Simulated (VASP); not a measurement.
# WSeS in VASP: single point with PBEsol

Aim: the single point of WSeS with PBEsol.

All numbers are computed with VASP 6.6.1; they aren't measurements. Logs are shortened: lines on timing, memory, paths and dates and some standing lists are left out, and cuts for length are marked.

## 1. The cell of the first run

The cell holds a sheet with vacuum, 3 atoms: a = 3.233 Å, b = 3.233 Å, c = 19.227 Å, α = 90.00°, β = 90.00°, γ = 120.00°.

## 2. Single point, PBEsol

INCAR reads:

```
ALGO = Normal
DIPOL = 0.5 0.5 0.499
EDIFF = 1E-6
ENCUT = 400
GGA = PS
GGA_COMPAT = False
IDIPOL = 3
ISIF = 2
ISMEAR = 0
LASPH = True
LCHARG = False
LDIPOL = True
LREAL = False
LWAVE = False
NBANDS = 20
NELM = 120
NELMDL = -8
PREC = Accurate
SIGMA = 0.03
```

KPOINTS reads:

```
k-points
0
Gamma
  12 12 1
```

POSCAR reads:

```
WSeS
1.0
    3.2330497567      0.0000000000      0.0000000000
   -1.6165248783      2.7999032210      0.0000000000
    0.0000000000      0.0000000000     19.2273926920
S W Se
1 1 1
Direct
    0.6666666667      0.3333333333      0.4160730541
    0.3333333333      0.6666666667      0.4956530960
    0.6666666667      0.3333333333      0.5839269459
```

Potentials or basis: VASP PAW PBE potentials, release 64 (S, W_sv, Se).

The run is started by

```console
cat potpaw_PBE.64/S/POTCAR potpaw_PBE.64/W_sv/POTCAR potpaw_PBE.64/Se/POTCAR > POTCAR
mpirun -np 1 vasp_std > vasp.out
```

OUTCAR:

```text
EDIFF = 1E-6
   ENCUT = 400
   GGA = PS
   ISIF = 2
   ISMEAR = 0
   LASPH = True
   LREAL = False
   NELM = 120
   NELMDL = -8
   PREC = Accurate

 ion  position               nearest neighbor table
   1  0.667  0.333  0.416-   2 2.41   2 2.41   2 2.41
   2  0.333  0.667  0.496-   1 2.41   1 2.41   1 2.41   3 2.52   3 2.52   3 2.52
   3  0.667  0.333  0.584-   2 2.52   2 2.52   2 2.52

  LATTYP: Found a hexagonal cell.
 ALAT       =     3.2330497567
 C/A-ratio  =     5.9471378850

  Lattice vectors:

 A1 = (   3.2330497567,   0.0000000000,   0.0000000000)
 A2 = (  -1.6165248783,   2.7999032210,   0.0000000000)
 A3 = (   0.0000000000,   0.0000000000,  19.2273926920)

Analysis of symmetry for initial positions (statically):
=====================================================================
 Subroutine PRICEL returns:
 Original cell was already a primitive cell.

 Routine SETGRP: Setting up the symmetry group for a
 hexagonal supercell.

 Subroutine GETGRP returns: Found  6 space group operations
 (whereof  6 operations were pure point group operations)
 out of a pool of 24 trial point group operations.

The static configuration has the point symmetry C_3v.

Analysis of symmetry for dynamics (positions and initial velocities):
=====================================================================
 Subroutine PRICEL returns:
 Original cell was already a primitive cell.

 Routine SETGRP: Setting up the symmetry group for a
 hexagonal supercell.

 Subroutine GETGRP returns: Found  6 space group operations
 (whereof  6 operations were pure point group operations)
 out of a pool of 24 trial point group operations.

The dynamic configuration has the point symmetry C_3v.

 Subroutine INISYM returns: Found  6 space group operations
 (whereof  6 operations are pure point group operations),
 and found     1 'primitive' translations

----------------------------------------------------------------------------------------

                                     Primitive cell

  volume of cell :     174.0507

  direct lattice vectors                    reciprocal lattice vectors
     3.233049757  0.000000000  0.000000000     0.309305478  0.178577601  0.000000000
    -1.616524878  2.799903221  0.000000000     0.000000000  0.357155202  0.000000000
     0.000000000  0.000000000 19.227392692     0.000000000  0.000000000  0.052009132

  length of vectors
     3.233049757  3.233049757 19.227392692     0.357155202  0.357155202  0.052009132

  position of ions in fractional coordinates (direct lattice)
     0.666666667  0.333333333  0.416073054
     0.333333333  0.666666667  0.495653096
     0.666666667  0.333333333  0.583926946

  ion indices of the primitive-cell ions
   primitive index   ion index
                 1           1
                 2           2
                 3           3

----------------------------------------------------------------------------------------

 KPOINTS: k-points

Automatic generation of k-mesh.
 Grid dimensions read from file:
 generate k-points for:   12   12    1

 Generating k-lattice:

  Cartesian coordinates                     Fractional coordinates (reciprocal lattice)
     0.025775456  0.014881467  0.000000000     0.083333333  0.000000000  0.000000000
     0.000000000  0.029762933  0.000000000     0.000000000  0.083333333  0.000000000
     0.000000000  0.000000000  0.052009132     0.000000000  0.000000000  1.000000000

  Length of vectors
     0.029762933  0.029762933  0.052009132

  Shift w.r.t. Gamma in fractional coordinates (k-lattice)
     0.000000000  0.000000000  0.000000000

 Subroutine IBZKPT returns following result:
 ===========================================

 Found     19 irreducible k-points:

 Following reciprocal coordinates:
            Coordinates               Weight
  0.000000  0.000000  0.000000      1.000000
  0.083333  0.000000  0.000000      6.000000
  0.166667  0.000000  0.000000      6.000000
  0.250000  0.000000  0.000000      6.000000
  0.333333  0.000000  0.000000      6.000000
  0.416667  0.000000  0.000000      6.000000
[... 11 lines left out ...]
  0.333333  0.250000  0.000000     12.000000
  0.333333  0.333333  0.000000      2.000000
   k-points           NKPTS =     19   k-points in BZ     NKDIM =     19   number of bands    NBANDS=     20
   number of dos      NEDOS =    301   number of ions     NIONS =      3
   total plane-waves  NPLWV =  72576
   dimension x,y,z NGX =    24 NGY =   24 NGZ =  126
   dimension x,y,z NGXF=    48 NGYF=   48 NGZF=  252
   ions per type =               1   1   1
   NGX,Y,Z   is equivalent  to a cutoff of  12.34, 12.34, 10.89 a.u.
   NGXF,Y,Z  is equivalent  to a cutoff of  24.68, 24.68, 21.79 a.u.
 SYSTEM =  unknown system
   PREC   = accura    normal or accurate (medium, high low for compatibility)
   ISTART =      0    job   : 0-new  1-cont  2-samecut
   ICHARG =      2    charge: 1-file 2-atom 10-const
   ISPIN  =      1    spin polarized calculation?
   LNONCOLLINEAR =      F non collinear calculations
   LSORBIT =      F    spin-orbit coupling
   LASPH  =      T    aspherical Exc in radial PAW
   ENCUT  =  400.0 eV  29.40 Ry    5.42 a.u.   5.27  5.27 31.36*2*pi/ulx,y,z
   NELM   =    120;   NELMIN=  2; NELMDL= -8     # of ELM steps
   EDIFF  = 0.1E-05   stopping-criterion for ELM
   LREAL  =      F    real-space projection
   EDIFFG = 0.1E-04   stopping-criterion for IOM
   NSW    =      0    number of steps for IOM
   IBRION =     -1    ionic relax: 0-MD 1-quasi-New 2-CG
   NFREE  =      0    steps in history (QN), initial steepest desc. (CG)
   ISIF   =      2    stress and relaxation
   ISYM   =      2    0-nonsym 1-usesym 2-fastsym
   POTIM  = 0.5000    time-step for ionic-motion
   TEBEG  =    0.0;   TEEND  =   0.0 temperature during run
   PSTRESS=    0.0 pullay stress
   NELECT =      26.0000    total number of electrons
   NUPDOWN=      -1.0000    fix difference up-down
   EMIN   =  10.00;   EMAX   =-10.00  energy-range for DOS
   EFERMI =   0.00;   METHOD = LEGACY
   ISMEAR =     0;   SIGMA  =   0.03  broadening in eV -4-tet -1-fermi 0-gaus
   EFERMI_NEDOS =   21; number of points for ismear=-14 and -15
   IALGO  =     38    algorithm
   IMIX   =      4    mixing-type and parameters
     AMIX     =   0.40;   BMIX     =  1.00
     AMIX_MAG =   1.60;   BMIX_MAG =  1.00
  volume/ion in A,a.u.               =      58.02       391.52
  Fermi-wavevector in a.u.,A,eV,Ry     =   0.868642  1.641495 10.266118  0.754538
  Thomas-Fermi vector in A             =   1.987349
   LORBIT       =      0    0 simple, 1 ext, 2 COOP (PROOUT), +10 PAW based schemes
   GGA     = PS    functional components
   LHFCALC =     F    Hartree Fock is set to
   AEXX    =    0.0000 exact exchange contribution
   IVDW    =     0    specifies the selected vdW correction
   LEPSILON=     F    determine dielectric tensor
   LRPA    =     F    only Hartree local field effects (RPA)
 non-spin polarized calculation
 Gauss-broadening in eV      SIGMA  =   0.03
  energy-cutoff  :      400.00
  volume of cell :      174.05
 maximum number of plane-waves:      3184
 NGX is ok and might be reduce to    24
   NGX = 11   NGY = 11   NGZ = 63

 number of electron      26.0000005 magnetization

 dipolmoment           0.000000      0.000000     -0.033486 electrons x Angstroem

 Free energy of the ion-electron system (eV)
  ---------------------------------------------------
  ext. energy  EPLUGINS =         0.00000000
  ---------------------------------------------------
  free energy    TOTEN  =       -24.20767559 eV

  energy without entropy =      -24.20767559  energy(sigma->0) =      -24.20767559

 E-fermi :  -1.3576     XC(G=0):  -4.1040

 val. band max:       -1.6441476023   @ k =   0.3333   0.3333   0.0000
 cond. band min:       0.0827695537   @ k =   0.3333   0.3333   0.0000
 fundamental gap:      1.7269171560
 Fermi energy:        -1.3575855941

 k-point     1 :       0.0000    0.0000    0.0000
  band No.  band energies     occupation
      1     -75.5734      2.00000
      2     -39.8257      2.00000
      3     -39.6781      2.00000
      4     -39.6780      2.00000
      5     -16.4780      2.00000
      6     -14.9078      2.00000
[... 12 lines left out ...]
     19       3.6465      0.00000
     20       3.8887      0.00000

 k-point     2 :       0.0833    0.0000    0.0000
  band No.  band energies     occupation
      1     -75.5725      2.00000
      2     -39.8221      2.00000
      3     -39.6975      2.00000
      4     -39.6826      2.00000
      5     -16.3674      2.00000
      6     -14.8589      2.00000
[... 12 lines left out ...]
     19       3.9404      0.00000
     20       4.1039      0.00000

 k-point     3 :       0.1667    0.0000    0.0000
  band No.  band energies     occupation
      1     -75.5701      2.00000
      2     -39.8123      2.00000
      3     -39.7502      2.00000
      4     -39.6949      2.00000
      5     -16.0507      2.00000
      6     -14.7198      2.00000
[... 12 lines left out ...]
     19       4.3699      0.00000
     20       4.7233      0.00000

 k-point     4 :       0.2500    0.0000    0.0000
  band No.  band energies     occupation
      1     -75.5667      2.00000
      2     -39.8214      2.00000
      3     -39.7989      2.00000
      4     -39.7117      2.00000
      5     -15.5757      2.00000
      6     -14.5150      2.00000
[... 12 lines left out ...]
     19       4.9402      0.00000
     20       5.2837      0.00000

 k-point     5 :       0.3333    0.0000    0.0000
  band No.  band energies     occupation
      1     -75.5633      2.00000
      2     -39.8917      2.00000
      3     -39.7855      2.00000
      4     -39.7285      2.00000
      5     -15.0312      2.00000
      6     -14.2885      2.00000
[... 12 lines left out ...]
     19       5.1936      0.00000
     20       5.5999      0.00000

 k-point     6 :       0.4167    0.0000    0.0000
  band No.  band energies     occupation
      1     -75.5609      2.00000
      2     -39.9426      2.00000
      3     -39.7756      2.00000
      4     -39.7407      2.00000
      5     -14.5658      2.00000
      6     -14.1036      2.00000
[... 12 lines left out ...]
     19       5.5375      0.00000
     20       5.7948      0.00000

 k-point     7 :       0.5000    0.0000    0.0000
  band No.  band energies     occupation
      1     -75.5600      2.00000
      2     -39.9612      2.00000
      3     -39.7720      2.00000
      4     -39.7452      2.00000
      5     -14.3759      2.00000
      6     -14.0297      2.00000
[... 12 lines left out ...]
     19       5.7643      0.00000
     20       5.9435      0.00000
[... 162 lines left out ...]
 k-point    15 :       0.3333    0.1667    0.0000
  band No.  band energies     occupation
      1     -75.5600      2.00000
      2     -39.9258      2.00000
      3     -39.7816      2.00000
      4     -39.7720      2.00000
      5     -14.4040      2.00000
      6     -14.0186      2.00000
[... 12 lines left out ...]
     19       6.1780      0.00000
     20       6.7276      0.00000

 k-point    16 :       0.4167    0.1667    0.0000
  band No.  band energies     occupation
      1     -75.5592      2.00000
      2     -39.9381      2.00000
      3     -39.7894      2.00000
      4     -39.7689      2.00000
      5     -14.2379      2.00000
      6     -13.9486      2.00000
[... 12 lines left out ...]
     19       6.6440      0.00000
     20       7.1626      0.00000

 k-point    17 :       0.2500    0.2500    0.0000
  band No.  band energies     occupation
      1     -75.5600      2.00000
      2     -39.9091      2.00000
      3     -39.7988      2.00000
      4     -39.7720      2.00000
      5     -14.4132      2.00000
      6     -14.0148      2.00000
[... 12 lines left out ...]
     19       6.1493      0.00000
     20       6.5197      0.00000

 k-point    18 :       0.3333    0.2500    0.0000
  band No.  band energies     occupation
      1     -75.5588      2.00000
      2     -39.9126      2.00000
      3     -39.8272      2.00000
      4     -39.7671      2.00000
      5     -14.1580      2.00000
      6     -13.8993      2.00000
[... 12 lines left out ...]
     19       5.8301      0.00000
     20       7.2117      0.00000

 k-point    19 :       0.3333    0.3333    0.0000
  band No.  band energies     occupation
      1     -75.5583      2.00000
      2     -39.8905      2.00000
      3     -39.8611      2.00000
      4     -39.7653      2.00000
      5     -14.0669      2.00000
      6     -13.8513      2.00000
[... 12 lines left out ...]
     19       5.1746      0.00000
     20       7.5118      0.00000

------------------------ aborting loop because EDIFF is reached ----------------------------------------

 vacuum level on the upper side and lower side of the slab       (xc-potential included)        -0.402         0.211

  FORCE on cell =-STRESS in cart. coord.  units (eV):
  Direction    XX          YY          ZZ          XY          YZ          ZX
  --------------------------------------------------------------------------------------
  -------------------------------------------------------------------------------------
  Total       -0.7493472     -0.7493472     -0.1009696     -0.0000000     -0.0000000      0.0000000
  in kB       -6.8979154     -6.8979154     -0.9294488     -0.0000000     -0.0000000      0.0000000
  external PRESSURE =      -4.9084266 kB  Pullay stress =       0.0000000 kB

 VOLUME and BASIS-vectors are now :
 -----------------------------------------------------------------------------
  energy-cutoff  :      400.00
  volume of cell :      174.05
      direct lattice vectors                 reciprocal lattice vectors
     3.233049757  0.000000000  0.000000000     0.309305478  0.178577601  0.000000000
    -1.616524878  2.799903221  0.000000000     0.000000000  0.357155202  0.000000000
     0.000000000  0.000000000 19.227392692     0.000000000  0.000000000  0.052009132

 POSITION                                       TOTAL-FORCE (eV/Angst)
 -----------------------------------------------------------------------------------
      1.61652      0.93330      8.00000         0.000000     -0.000000      0.087899
     -0.00000      1.86660      9.53012        -0.000000      0.000000     -0.122327
      1.61652      0.93330     11.22739        -0.000000      0.000000      0.034428
 -----------------------------------------------------------------------------------
    total drift:                                0.000000      0.000000      0.000453

  FREE ENERGIE OF THE ION-ELECTRON SYSTEM (eV)
  ---------------------------------------------------
  free  energy   TOTEN  =       -24.2076755872 eV

  energy  without entropy=      -24.2076755872  energy(sigma->0) =      -24.20767559

 vacuum level on the upper side and lower side of the slab         3.485         4.147
```

Wall time 61 s (1 thread of Intel Xeon 8481C, shared host); peak memory 0.27 GiB.

Results:

* Free energy: -24.2077 eV
* Largest force: 0.122 eV/Å
* Band gap on the k mesh: 1.73 eV

Forces on the atoms (eV/Å):
```
S    0.000  0.000  0.088
W    0.000  0.000 -0.122
Se   0.000  0.000  0.034
```

Levels at points of the mesh, in eV from the valence-band top:
```
           k point  band 9  band 10  band 11  band 12  band 13  band 14  band 15  band 16  band 17  band 18
(0.00, 0.00, 0.00)   -2.72    -2.20    -1.29    -1.29    -0.07     2.97     2.97     3.26     3.26     4.55
(0.50, 0.00, 0.00)   -4.28    -3.23    -2.10    -1.00    -0.92     2.68     3.03     3.88     4.67     4.84
```

Caveat: the PAW data sets were made with another functional, which shifts forces and pressure a little; spin-orbit coupling is left out, which moves the levels of the heavy elements.
